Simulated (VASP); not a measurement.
A convergence study with VASP on La (dhcp): a few settings are varied, all else stays as given below, so the limit is that of these other settings. The cell's lengths are 1 % over those of the tabulated start and one atom is moved, so it is off equilibrium.

```
CELL_PARAMETERS angstrom
      1.90385    -3.29757     0.00000
      1.90385     3.29757     0.00000
      0.00000     0.00000    12.28160
ATOMIC_POSITIONS crystal
  La 0.00000 0.00000 0.50000
  La 0.00000 0.00000 0.00000
  La 0.33333 0.66667 0.25000
  La 0.68258 0.34925 0.75000
```

Computed with PBE GGA, VASP's PBE PAW potentials (set 64) (plane waves; VASP 6.6.1). The last row used: 900 eV cut-off, 8×8×2 Γ-centred mesh, first-order Methfessel-Paxton smearing of 0.10 eV, potentials La_s.

Energies of different potentials or hybrids have different zeros.

| setting | E (eV/atom) | pressure (GPa) | plane waves |
|---|---|---|---|
| ENCUT = 300, POTCAR La | -4.8798 | -1.14 | 1859 |
| ENCUT = 400, POTCAR La | ___ | ___ | 2812 |
| ENCUT = 520, POTCAR La | -4.8849 | -0.97 | 4178 |
| ENCUT = 700, POTCAR La | ___ | -0.97 | 6524 |
| ENCUT = 900, POTCAR La | -4.8868 | -0.98 | 9492 |
| ENCUT = 300, POTCAR La_s | -4.8317 | -0.78 | 1859 |
| ENCUT = 400, POTCAR La_s | -4.8321 | -0.77 | 2812 |
| ENCUT = 520, POTCAR La_s | -4.8319 | -0.77 | 4178 |
| ENCUT = 700, POTCAR La_s | -4.8319 | -0.77 | 6524 |
| ENCUT = 900, POTCAR La_s | -4.8319 | -0.77 | 9492 |

### Question
Complete the blanks.

### Answer

- ENCUT = 700, POTCAR La, E (eV/atom): -4.8862
- ENCUT = 400, POTCAR La, E (eV/atom): -4.8838
- ENCUT = 400, POTCAR La, pressure (GPa): -0.99

Left out are rungs that failed or repeat a setting and relaxations that didn't move; long series are thinned to 24 rows.

The compound is La in the dhcp structure. The cell was not relaxed at this level, it is distorted from the ideal structure.
